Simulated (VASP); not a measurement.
# Eu in VASP: notebook

Runs on Eu. Level: PBE+U. Tasks: single point.

All numbers are computed with VASP 6.6.1; they aren't measurements. Logs are shortened: lines on timing, memory, paths and dates and some standing lists are left out, and cuts for length are marked.

## Step 1: The cell of the first run

The cell holds a slab with vacuum, 1 atom: a = 3.600 Å, b = 3.600 Å, c = 14.000 Å, α = 90.00°, β = 90.00°, γ = 90.00°.

## Step 2: Single point, PBE+U, collinear spin, ferromagnetic start

Contents of INCAR:

```
  ALGO = Normal
  EDIFF = 1E-6
  ENCUT = 520
  GGA = PE
  ISIF = 2
  ISMEAR = -1
  ISPIN = 2
  LASPH = T
  LCHARG = F
  LDAU = T
  LDAUJ = 0
  LDAUL = 3
  LDAUPRINT = 1
  LDAUTYPE = 2
  LDAUU = 6
  LMAXMIX = 6
  LORBIT = 11
  LREAL = F
  LWAVE = F
  MAGMOM = 4.68
  NBANDS = 18
  NELM = 150
  NUPDOWN = 4.68
  PREC = Accurate
  SIGMA = 0.1
```

Contents of KPOINTS:

```
k-points
0
Gamma
  5 5 1
```

Contents of POSCAR:

```
Eu
1.0
    3.6000000000      0.0000000000      0.0000000000
    0.0000000000      3.6000000000      0.0000000000
    0.0000000000      0.0000000000     14.0000000000
Eu
1
Direct
    0.0000000000      0.0000000000      0.5000000000
```

Potentials or basis: VASP PAW PBE potentials, release 64 (Eu).

Started as:

```sh
cat potpaw_PBE.64/Eu/POTCAR > POTCAR
mpirun -np 1 vasp_std > vasp.out
```

OUTCAR:

```text
EDIFF = 1E-6
   ENCUT = 520
   GGA = PE
   ISIF = 2
   ISMEAR = -1
   ISPIN = 2
   LASPH = T
   LORBIT = 11
   LREAL = F
   NELM = 150
   NUPDOWN = 4.68
   PREC = Accurate

 ion  position               nearest neighbor table
   1  0.000  0.000  0.500-

  LATTYP: Found a simple tetragonal cell.
 ALAT       =     3.6000000000
 C/A-ratio  =     3.8888888889

  Lattice vectors:

 A1 = (   3.6000000000,   0.0000000000,   0.0000000000)
 A2 = (   0.0000000000,   3.6000000000,   0.0000000000)
 A3 = (   0.0000000000,   0.0000000000,  14.0000000000)

Analysis of symmetry for initial positions (statically):
=====================================================================
 Subroutine PRICEL returns:
 Original cell was already a primitive cell.

 Routine SETGRP: Setting up the symmetry group for a
 simple tetragonal supercell.

 Subroutine GETGRP returns: Found 16 space group operations
 (whereof 16 operations were pure point group operations)
 out of a pool of 16 trial point group operations.

The static configuration has the point symmetry D_4h.

Analysis of symmetry for dynamics (positions and initial velocities):
=====================================================================
 Subroutine PRICEL returns:
 Original cell was already a primitive cell.

 Routine SETGRP: Setting up the symmetry group for a
 simple tetragonal supercell.

 Subroutine GETGRP returns: Found 16 space group operations
 (whereof 16 operations were pure point group operations)
 out of a pool of 16 trial point group operations.

The dynamic configuration has the point symmetry D_4h.

Analysis of structural, dynamic, and magnetic symmetry:
=====================================================================
 Subroutine PRICEL returns:
 Original cell was already a primitive cell.

 Routine SETGRP: Setting up the symmetry group for a
 simple tetragonal supercell.

 Subroutine GETGRP returns: Found 16 space group operations
 (whereof 16 operations were pure point group operations)
 out of a pool of 16 trial point group operations.

The overall configuration has the point symmetry D_4h.

 Subroutine INISYM returns: Found 16 space group operations
 (whereof 16 operations are pure point group operations),
 and found     1 'primitive' translations

----------------------------------------------------------------------------------------

                                     Primitive cell

  volume of cell :     181.4400

  direct lattice vectors                    reciprocal lattice vectors
     3.600000000  0.000000000  0.000000000     0.277777778  0.000000000  0.000000000
     0.000000000  3.600000000  0.000000000     0.000000000  0.277777778  0.000000000
     0.000000000  0.000000000 14.000000000     0.000000000  0.000000000  0.071428571

  length of vectors
     3.600000000  3.600000000 14.000000000     0.277777778  0.277777778  0.071428571

  position of ions in fractional coordinates (direct lattice)
     0.000000000  0.000000000  0.500000000

  ion indices of the primitive-cell ions
   primitive index   ion index
                 1           1
[... 89 lines left out ...]
  energy-cutoff  :      520.00
  volume of cell :      181.44
 maximum number of plane-waves:      4904
 NGX is ok and might be reduce to    28
   NGX = 13   NGY = 13   NGZ = 53

atom =   1  type =  1  l = 3

 onsite density matrix

spin component  1

  0.9462 -0.0000 -0.0429 -0.0000  0.0000 -0.0000 -0.0000
 -0.0000  0.9835  0.0000 -0.0000 -0.0000 -0.0000  0.0000
 -0.0429  0.0000  0.9310  0.0000  0.0000 -0.0000 -0.0000
 -0.0000 -0.0000  0.0000  0.9832 -0.0000 -0.0000 -0.0000
  0.0000 -0.0000  0.0000 -0.0000  0.9310 -0.0000  0.0429
 -0.0000 -0.0000 -0.0000 -0.0000 -0.0000  0.9826  0.0000
 -0.0000  0.0000 -0.0000 -0.0000  0.0429  0.0000  0.9462

spin component  2

  0.0005 -0.0000 -0.0000 -0.0000 -0.0000  0.0000  0.0000
 -0.0000  0.0004 -0.0000  0.0000  0.0000 -0.0000  0.0000
 -0.0000 -0.0000  0.0002  0.0000  0.0000 -0.0000  0.0000
 -0.0000  0.0000  0.0000  0.0010  0.0000 -0.0000 -0.0000
 -0.0000  0.0000  0.0000  0.0000  0.0002  0.0000  0.0000
  0.0000 -0.0000 -0.0000 -0.0000  0.0000  0.0001 -0.0000
  0.0000  0.0000  0.0000 -0.0000  0.0000 -0.0000  0.0005

 occupancies and eigenvectors

  o =  0.0001  v =  0.0000  0.0000  0.0000  0.0000  0.0000  0.0000  0.0000 -0.0000  0.0000  0.0000  0.0000 -0.0000  1.0000  0.0000      0.0000  0.0000  0.0000  0.0000  0.0000  0.0000  0.0000  0.0000  0.0000  0.0000  0.0000  0.0000  0.0000  0.0000
  o =  0.0002  v =  0.0000  0.0000  0.0000  0.0000  0.0000  0.0000  0.0000  0.0000 -0.0000  0.0002 -0.0000 -0.9881 -0.0000  0.1536      0.0000  0.0000  0.0000  0.0000  0.0000  0.0000  0.0000  0.0000  0.0000  0.0000  0.0000  0.0000  0.0000  0.0000
  o =  0.0002  v =  0.0000  0.0000  0.0000  0.0000  0.0000  0.0000  0.0000 -0.1536  0.0000 -0.9881  0.0000 -0.0002  0.0000  0.0000      0.0000  0.0000  0.0000  0.0000  0.0000  0.0000  0.0000  0.0000  0.0000  0.0000  0.0000  0.0000  0.0000  0.0000
  o =  0.0004  v =  0.0000  0.0000  0.0000  0.0000  0.0000  0.0000  0.0000 -0.0000 -1.0000 -0.0000  0.0000  0.0000  0.0000  0.0000      0.0000  0.0000  0.0000  0.0000  0.0000  0.0000  0.0000  0.0000  0.0000  0.0000  0.0000  0.0000  0.0000  0.0000
  o =  0.0005  v =  0.0000  0.0000  0.0000  0.0000  0.0000  0.0000  0.0000 -0.9881  0.0000  0.1536  0.0000  0.0000 -0.0000  0.0001      0.0000  0.0000  0.0000  0.0000  0.0000  0.0000  0.0000  0.0000  0.0000  0.0000  0.0000  0.0000  0.0000  0.0000
  o =  0.0005  v =  0.0000  0.0000  0.0000  0.0000  0.0000  0.0000  0.0000 -0.0001 -0.0000  0.0000 -0.0000 -0.1536  0.0000 -0.9881      0.0000  0.0000  0.0000  0.0000  0.0000  0.0000  0.0000  0.0000  0.0000  0.0000  0.0000  0.0000  0.0000  0.0000
  o =  0.0010  v =  0.0000  0.0000  0.0000  0.0000  0.0000  0.0000  0.0000 -0.0000  0.0000 -0.0000 -1.0000  0.0000  0.0000  0.0000      0.0000  0.0000  0.0000  0.0000  0.0000  0.0000  0.0000  0.0000  0.0000  0.0000  0.0000  0.0000  0.0000  0.0000
  o =  0.8950  v = -0.6427  0.0000 -0.7661 -0.0000  0.0001 -0.0000 -0.0001  0.0000  0.0000  0.0000  0.0000  0.0000  0.0000  0.0000      0.0000  0.0000  0.0000  0.0000  0.0000  0.0000  0.0000  0.0000  0.0000  0.0000  0.0000  0.0000  0.0000  0.0000
  o =  0.8950  v = -0.0001 -0.0000 -0.0001  0.0000 -0.7661 -0.0000  0.6427  0.0000  0.0000  0.0000  0.0000  0.0000  0.0000  0.0000      0.0000  0.0000  0.0000  0.0000  0.0000  0.0000  0.0000  0.0000  0.0000  0.0000  0.0000  0.0000  0.0000  0.0000
  o =  0.9822  v = -0.0001 -0.0000  0.0001 -0.0000 -0.6427 -0.0000 -0.7661  0.0000  0.0000  0.0000  0.0000  0.0000  0.0000  0.0000      0.0000  0.0000  0.0000  0.0000  0.0000  0.0000  0.0000  0.0000  0.0000  0.0000  0.0000  0.0000  0.0000  0.0000
  o =  0.9822  v =  0.7661  0.0000 -0.6427  0.0000 -0.0001 -0.0000 -0.0001  0.0000  0.0000  0.0000  0.0000  0.0000  0.0000  0.0000      0.0000  0.0000  0.0000  0.0000  0.0000  0.0000  0.0000  0.0000  0.0000  0.0000  0.0000  0.0000  0.0000  0.0000
  o =  0.9826  v = -0.0000  0.0000  0.0000  0.0000  0.0000 -1.0000  0.0000  0.0000  0.0000  0.0000  0.0000  0.0000  0.0000  0.0000      0.0000  0.0000  0.0000  0.0000  0.0000  0.0000  0.0000  0.0000  0.0000  0.0000  0.0000  0.0000  0.0000  0.0000
  o =  0.9832  v =  0.0000 -0.0000 -0.0000 -1.0000 -0.0000 -0.0000  0.0000  0.0000  0.0000  0.0000  0.0000  0.0000  0.0000  0.0000      0.0000  0.0000  0.0000  0.0000  0.0000  0.0000  0.0000  0.0000  0.0000  0.0000  0.0000  0.0000  0.0000  0.0000
  o =  0.9835  v =  0.0000 -1.0000 -0.0000  0.0000  0.0000 -0.0000  0.0000  0.0000  0.0000  0.0000  0.0000  0.0000  0.0000  0.0000      0.0000  0.0000  0.0000  0.0000  0.0000  0.0000  0.0000  0.0000  0.0000  0.0000  0.0000  0.0000  0.0000  0.0000

 number of electron      17.0000003 magnetization       4.6800005

 Free energy of the ion-electron system (eV)
  ---------------------------------------------------
  ext. energy  EPLUGINS =         0.00000000
  ---------------------------------------------------
  free energy    TOTEN  =        -8.14282627 eV

  energy without entropy =       -8.03303351  energy(sigma->0) =       -8.08792989

 E-fermi :  -1.4491     XC(G=0):  -3.0731

 val. band max:       -1.6971967327   @ k =   0.2000   0.0000   0.0000
 cond. band min:      -4.4666909579   @ k =   0.0000   0.0000   0.0000
 fundamental gap:     -2.7694942252
 Fermi energy:        -4.5200737363

 spin component 1

 k-point     1 :       0.0000    0.0000    0.0000
  band No.  band energies     occupation
      1     -43.9357      1.00000
      2     -22.7714      1.00000
      3     -22.4391      1.00000
      4     -22.4391      1.00000
      5      -5.3897      0.99983
      6      -5.3798      0.99982
[... 102 lines left out ...]
      4     -22.6809      1.00000
      5      -5.3228      0.99967
      6      -5.3041      0.99961
[... 10 lines left out ...]
     17       1.8282      0.00000
     18       4.2521      0.00000
 Fermi energy:        -1.4490985907

 spin component 2

 k-point     1 :       0.0000    0.0000    0.0000
  band No.  band energies     occupation
      1     -41.1223      1.00000
      2     -20.9090      1.00000
      3     -20.5968      1.00000
      4     -20.5968      1.00000
      5      -5.4874      1.00000
      6      -2.1503      0.99910
[... 103 lines left out ...]
      5      -3.1120      1.00000
      6      -1.2061      0.08095
[... 10 lines left out ...]
     17       5.2251      0.00000
     18       5.2590      0.00000

------------------------ aborting loop because EDIFF is reached ----------------------------------------

  FORCE on cell =-STRESS in cart. coord.  units (eV):
  Direction    XX          YY          ZZ          XY          YZ          ZX
  --------------------------------------------------------------------------------------
  -------------------------------------------------------------------------------------
  Total        0.1788350      0.1788350     -0.0330559      0.0000000      0.0000000      0.0000000
  in kB        1.5791740      1.5791740     -0.2918952      0.0000000      0.0000000      0.0000000
  external PRESSURE =       0.9554843 kB  Pullay stress =       0.0000000 kB

 VOLUME and BASIS-vectors are now :
 -----------------------------------------------------------------------------
  energy-cutoff  :      520.00
  volume of cell :      181.44
      direct lattice vectors                 reciprocal lattice vectors
     3.600000000  0.000000000  0.000000000     0.277777778  0.000000000  0.000000000
     0.000000000  3.600000000  0.000000000     0.000000000  0.277777778  0.000000000
     0.000000000  0.000000000 14.000000000     0.000000000  0.000000000  0.071428571

 POSITION                                       TOTAL-FORCE (eV/Angst)
 -----------------------------------------------------------------------------------
      0.00000      0.00000      7.00000         0.000000      0.000000      0.000000
 -----------------------------------------------------------------------------------
    total drift:                                0.000000      0.000000      0.000000

  FREE ENERGIE OF THE ION-ELECTRON SYSTEM (eV)
  ---------------------------------------------------
  free  energy   TOTEN  =        -8.1428262747 eV

  energy  without entropy=       -8.0330335080  energy(sigma->0) =       -8.08792989

 total charge

# of ion       s       p       d       f       tot
--------------------------------------------------
    1        2.032   5.718   0.321   6.701  14.772

 magnetization (x)

# of ion       s       p       d       f       tot
--------------------------------------------------
    1       -0.071  -0.160  -0.315   6.695   6.149
```

Run time: 81 s. Hardware: 1 thread of AMD EPYC 9R45 (Zen 5), shared host; peak memory 0.32 GiB.

Results:

```yaml
Free_energy: -8.1428 eV
Net_moment: 4.68 μB per cell
Site_moments: Eu +6.15 μB
Valence_electrons_inside_the_program's_atomic_spheres: Eu 14.77
```

Eigenvalues of the final occupation matrices:
```
    site  spin  trace                         eigenvalues
site 1 f     1   6.70  0.90 0.90 0.98 0.98 0.98 0.98 0.98
site 1 f     2   0.00  0.00 0.00 0.00 0.00 0.00 0.00 0.00
```

Caveat: spin-orbit coupling is left out, which moves the levels of the heavy elements; the total moment is fixed, so each spin has its own Fermi level.

## Step 3: Single point, PBE+U, collinear spin, ferromagnetic start

Contents of INCAR:

```
PREC = Accurate
ENCUT = 520
EDIFF = 1E-6
ISMEAR = -1
SIGMA = 0.1
LREAL = False
LASPH = True
NELM = 150
ALGO = Normal
ISIF = 2
LWAVE = False
LCHARG = True
ISPIN = 2
MAGMOM = 5.615
LORBIT = 11
NUPDOWN = 5.615
LMAXMIX = 6
LDAU = True
LDAUTYPE = 2
LDAUL = 3
LDAUU = 6
LDAUJ = 0
LDAUPRINT = 1
GGA = PE
LELF = True
LVHAR = True
NBANDS = 18
```

Contents of KPOINTS:

```
regular mesh
0
Gamma
  5 5 1
```

POSCAR is that of step 2.

Potentials or basis: VASP PAW PBE potentials, release 64 (Eu).

Started as:

```sh
cat potpaw_PBE.64/Eu/POTCAR > POTCAR
mpirun -np 1 vasp_std > vasp.out
```

Run time: 61 s. Hardware: 1 thread of AMD EPYC 9R45 (Zen 5), shared host; peak memory 0.31 GiB.

Results (log left out):

```yaml
Free_energy: -9.2389 eV
Net_moment: 5.62 μB per cell
Site_moments: Eu +6.49 μB
Valence_electrons_inside_the_program's_atomic_spheres: Eu 14.85
```

Eigenvalues of the final occupation matrices:
```
    site  spin  trace                         eigenvalues
site 1 f     1   6.85  0.98 0.98 0.98 0.98 0.98 0.98 0.98
site 1 f     2   0.00  0.00 0.00 0.00 0.00 0.00 0.00 0.00
```

Caveat: spin-orbit coupling is left out, which moves the levels of the heavy elements; the total moment is fixed, so each spin has its own Fermi level. The state reached can hang on the start; a lower one may exist.
